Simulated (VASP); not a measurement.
These are PBE GGA, VASP's PBE PAW potentials (set 64) (plane waves; VASP) values and carry that method's errors.

VASP input:

### INCAR
```
# general
SYSTEM =Cs(211) slab
PREC   =Normal
ENCUT  =400
LREAL  =.FALSE.
LASPH  =.TRUE.   # aspherical one-centre terms

# electronic loop
EDIFF  =1E-6
NELM   =100
NELMIN =4
ALGO   =Normal   # blocked Davidson
LMAXMIX=4

# smearing
ISMEAR =1   # Methfessel-Paxton
SIGMA  =0.1

# functional
GGA    =PE   # PBE

# output
LWAVE  =.FALSE.
LCHARG =.FALSE.
LORBIT =11
LVHAR  =.TRUE.

# other
LDIPOL =.TRUE.
IDIPOL =3
DIPOL  =0.5 0.5 0.5
```

**POSCAR**
```
Cs(211) slab
1
    5.3256885187     0.0000000000     0.0000000000
    0.0000000000     8.6968131441     0.0000000000
    0.0000000000     0.0000000000    25.1641208314
Cs
4
Direct
  0.4959491211   0.7500000000   0.3515078672
  0.8382656846   0.2500000000   0.4497902077
  0.1617343154   0.7500000000   0.5502097923
  0.5040508789   0.2500000000   0.6484921328
```

File KPOINTS:
```
Automatic mesh
0
Gamma
5 4 1
0 0 0
```

POTCAR, in this order: Cs_sv (PBE.64 set). Program: vasp_std. Read from the step before: WAVECAR.

Output of the run:

OSZICAR:
```
       N       E                     dE             d eps       ncg     rms          rms(c)
DAV:   1    -0.296363886056E+01   -0.29636E+01   -0.17040E-05   408   0.145E-02    0.258E-03
DAV:   2    -0.296363768534E+01    0.11752E-05   -0.30668E-06   300   0.530E-03    0.982E-04
DAV:   3    -0.296363745469E+01    0.23066E-06   -0.16574E-06   330   0.379E-03    0.382E-04
DAV:   4    -0.296363747466E+01   -0.19973E-07   -0.11372E-07   216   0.178E-03
   1 F= -.29636375E+01 E0= -.29601104E+01  d E =-.105811E-01
```

### OUTCAR
```
------------------------ aborting loop because EDIFF is reached ----------------------------------------
  FORCE on cell =-STRESS in cart. coord.  units (eV):
  Direction    XX          YY          ZZ          XY          YZ          ZX
  --------------------------------------------------------------------------------------
  Total       -0.1546257     -0.2534630     -0.1907851      0.0000000      0.0000000      0.0849713
  in kB       -0.2125565     -0.3484236     -0.2622632      0.0000000      0.0000000      0.1168060
  external PRESSURE =      -0.2744144 kB  Pullay stress =       0.0000000 kB
  volume of cell :     1165.51
      direct lattice vectors                 reciprocal lattice vectors
     5.325688519  0.000000000  0.000000000     0.187769149  0.000000000  0.000000000
     0.000000000  8.696813144  0.000000000     0.000000000  0.114984648  0.000000000
     0.000000000  0.000000000 25.164120831     0.000000000  0.000000000  0.039739119
 POSITION                                       TOTAL-FORCE (eV/Angst)
 -----------------------------------------------------------------------------------
      2.64127      6.52261      8.84539        -0.018852      0.000000      0.024502
      4.46434      2.17420     11.31858         0.024260      0.000000     -0.009318
      0.86135      6.52261     13.84555        -0.024260     -0.000000      0.009318
      2.68442      2.17420     16.31873         0.018852      0.000000     -0.024502
 -----------------------------------------------------------------------------------
    total drift:                                0.000000     -0.000000      0.000000
  FREE ENERGIE OF THE ION-ELECTRON SYSTEM (eV)
  ---------------------------------------------------
  free  energy   TOTEN  =        -2.9636374747 eV

  energy  without entropy=       -2.9530563786  energy(sigma->0) =       -2.96011044

 total charge

# of ion       s       p       d       tot
------------------------------------------
    1        1.865   4.679   0.006   6.550
    2        1.862   4.682   0.009   6.553
    3        1.862   4.682   0.009   6.553
    4        1.865   4.679   0.006   6.550
--------------------------------------------------
tot          7.454  18.722   0.030  26.206
```
(Selected blocks of OUTCAR.)

The cell is a thin slab with vacuum, built from Cs (bcc): (211) face.
